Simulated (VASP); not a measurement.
Output of a VASP run:

File OUTCAR:
```
 ion  position               nearest neighbor table
   1  0.000  0.000  0.000-   2 2.74   2 2.74   2 2.74   2 2.74
   2  0.250  0.250  0.250-   1 2.74   1 2.74   1 2.74   1 2.74
  LATTYP: Found a face centered cubic cell.
 ALAT       =     6.3335981890
 Subroutine PRICEL returns:
 Original cell was already a primitive cell.
 Subroutine GETGRP returns: Found 24 space group operations
The static configuration has the point symmetry T_d .
The dynamic configuration has the point symmetry T_d .
 Subroutine INISYM returns: Found 24 space group operations
 Subroutine IBZKPT returns following result:
 Found     47 irreducible k-points:

 Following reciprocal coordinates:
            Coordinates               Weight
  0.000000  0.000000  0.000000      1.000000
  0.100000  0.000000  0.000000      8.000000
  0.200000  0.000000  0.000000      8.000000
  0.300000  0.000000  0.000000      8.000000
  0.400000  0.000000  0.000000      8.000000
  0.500000  0.000000  0.000000      4.000000
  0.100000  0.100000  0.000000      6.000000
  0.200000  0.100000  0.000000     24.000000
  0.300000  0.100000  0.000000     24.000000
  0.400000  0.100000  0.000000     24.000000
  0.500000  0.100000  0.000000     24.000000
 -0.400000  0.100000  0.000000     24.000000
 -0.300000  0.100000  0.000000     24.000000
 -0.200000  0.100000  0.000000     24.000000
 -0.100000  0.100000  0.000000     12.000000
  0.200000  0.200000  0.000000      6.000000
  0.300000  0.200000  0.000000     24.000000
  0.400000  0.200000  0.000000     24.000000
  0.500000  0.200000  0.000000     24.000000
 -0.400000  0.200000  0.000000     24.000000
 -0.300000  0.200000  0.000000     24.000000
 -0.200000  0.200000  0.000000     12.000000
  0.300000  0.300000  0.000000      6.000000
  0.400000  0.300000  0.000000     24.000000
  0.500000  0.300000  0.000000     24.000000
 -0.400000  0.300000  0.000000     24.000000
 -0.300000  0.300000  0.000000     12.000000
  0.400000  0.400000  0.000000      6.000000
  0.500000  0.400000  0.000000     24.000000
 -0.400000  0.400000  0.000000     12.000000
  0.500000  0.500000  0.000000      3.000000
  0.300000  0.200000  0.100000     24.000000
  0.400000  0.200000  0.100000     48.000000
  0.500000  0.200000  0.100000     48.000000
 -0.400000  0.200000  0.100000     24.000000
  0.400000  0.300000  0.100000     24.000000
  0.500000  0.300000  0.100000     48.000000
 -0.400000  0.300000  0.100000     48.000000
 -0.300000  0.300000  0.100000     48.000000
 -0.200000  0.300000  0.100000     24.000000
   k-points           NKPTS =     47   k-points in BZ     NKDIM =     47   number of bands    NBANDS=     13
   number of dos      NEDOS =    301   number of ions     NIONS =      2
   total plane-waves  NPLWV =  46656
   dimension x,y,z NGX =    36 NGY =   36 NGZ =   36
   dimension x,y,z NGXF=    72 NGYF=   72 NGZF=   72
   ions per type =               1   1
   PREC   = accura    normal or accurate (medium, high low for compatibility)
   ISTART =      0    job   : 0-new  1-cont  2-samecut
   ICHARG =      2    charge: 1-file 2-atom 10-const
   ISPIN  =      1    spin polarized calculation?
   LNONCOLLINEAR =      F non collinear calculations
   LSORBIT =      F    spin-orbit coupling
   INIWAV =      1    electr: 0-lowe 1-rand  2-diag
   ENCUT  =  520.0 eV  38.22 Ry    6.18 a.u.   8.33  8.33  8.33*2*pi/ulx,y,z
   NELM   =    100;   NELMIN=  2; NELMDL= -5     # of ELM steps
   EDIFF  = 0.1E-06   stopping-criterion for ELM
   LREAL  =      F    real-space projection
   NLSPLINE    = F    spline interpolate recip. space projectors
   LMAXMIX     =    6 max onsite mixed and CHGCAR
   VOSKOWN=      0    Vosko Wilk Nusair interpolation
   EDIFFG = 0.1E-05   stopping-criterion for IOM
   NSW    =      0    number of steps for IOM
   NBLOCK =      1;   KBLOCK =      1    inner block; outer block
   IBRION =     -1    ionic relax: 0-MD 1-quasi-New 2-CG
...
```

OSZICAR:
```
       N       E                     dE             d eps       ncg     rms          rms(c)
DAV:   1     0.113653213367E+03    0.11365E+03   -0.85167E+03  1230   0.122E+03
DAV:   2     0.720801214396E+00   -0.11293E+03   -0.10679E+03  1347   0.274E+02
DAV:   3    -0.447348165667E+01   -0.51943E+01   -0.51637E+01  1492   0.604E+01
DAV:   4    -0.450533634622E+01   -0.31855E-01   -0.31837E-01  1317   0.481E+00
DAV:   5    -0.450552659188E+01   -0.19025E-03   -0.19024E-03  1452   0.355E-01    0.596E+00
DAV:   6    -0.415191211532E+01    0.35361E+00   -0.80593E-01  1736   0.136E+01    0.484E+00
DAV:   7    -0.414600348709E+01    0.59086E-02   -0.12963E-01  1307   0.294E+00    0.250E+00
DAV:   8    -0.414495351410E+01    0.10500E-02   -0.14026E-02  1292   0.167E+00    0.196E-01
DAV:   9    -0.414468233956E+01    0.27117E-03   -0.23146E-03  1442   0.725E-01    0.601E-02
DAV:  10    -0.414470182008E+01   -0.19481E-04   -0.20236E-04  1287   0.179E-01    0.364E-02
DAV:  11    -0.414471366932E+01   -0.11849E-04   -0.29291E-05  1302   0.567E-02    0.114E-02
DAV:  12    -0.414471610513E+01   -0.24358E-05   -0.59972E-06  1292   0.202E-02    0.629E-03
DAV:  13    -0.414471641229E+01   -0.30716E-06   -0.31297E-07  1352   0.469E-03    0.231E-03
DAV:  14    -0.414471634540E+01    0.66886E-07   -0.13261E-07  1177   0.228E-03
   1 F= -.41447163E+01 E0= -.41447777E+01  d E =0.184164E-03
```

**OUTCAR**
```
------------------------ aborting loop because EDIFF is reached ----------------------------------------
  FORCE on cell =-STRESS in cart. coord.  units (eV):
  Direction    XX          YY          ZZ          XY          YZ          ZX
  --------------------------------------------------------------------------------------
  Total       -0.4707683     -0.4707683     -0.4707683     -0.0000000     -0.0000000     -0.0000000
  in kB      -11.8747986    -11.8747986    -11.8747986     -0.0000000     -0.0000000     -0.0000000
  external PRESSURE =     -11.8747986 kB  Pullay stress =       0.0000000 kB
  volume of cell :       63.52
      direct lattice vectors                 reciprocal lattice vectors
     0.000000000  3.166799094  3.166799094    -0.157888134  0.157888134  0.157888134
     3.166799094  0.000000000  3.166799094     0.157888134 -0.157888134  0.157888134
     3.166799094  3.166799094  0.000000000     0.157888134  0.157888134 -0.157888134
  FREE ENERGIE OF THE ION-ELECTRON SYSTEM (eV)
  ---------------------------------------------------
  free  energy   TOTEN  =        -4.1447163454 eV

  energy  without entropy=       -4.1449005098  energy(sigma->0) =       -4.14477773
```
(Selected blocks of OUTCAR.)

POSCAR:
```
HgSe
1
    0.0000000000     3.1667990945     3.1667990945
    3.1667990945     0.0000000000     3.1667990945
    3.1667990945     3.1667990945     0.0000000000
Hg Se
1 1
Direct
  0.0000000000   0.0000000000   0.0000000000
  0.2500000000   0.2500000000   0.2500000000
```

Question: Write an INCAR and KPOINTS that could have produced this output.

Answer: One answer among several that fit: the input of the run itself, PW91 GGA, plane waves, VASP's PBE PAW potentials (set 64).

### INCAR
```
SYSTEM = HgSe
PREC = Accurate
ENCUT = 520
EDIFF = 1E-7
NELM = 100
ALGO = Normal
LREAL = .FALSE.
LASPH = .TRUE.
ISMEAR = 1
SIGMA = 0.1
GGA = 91
LMAXMIX = 6
LWAVE = .FALSE.
LCHARG = .FALSE.
ISIF = 2
```

KPOINTS:
```
Automatic mesh
0
Gamma
10 10 10
0 0 0
```

POTCAR, in this order: Hg Se (PBE.64 set). Program: vasp_std.

The compound is HgSe in the zinc blende structure. This cell is one point of a volume scan, at 1.03 of the reference volume.
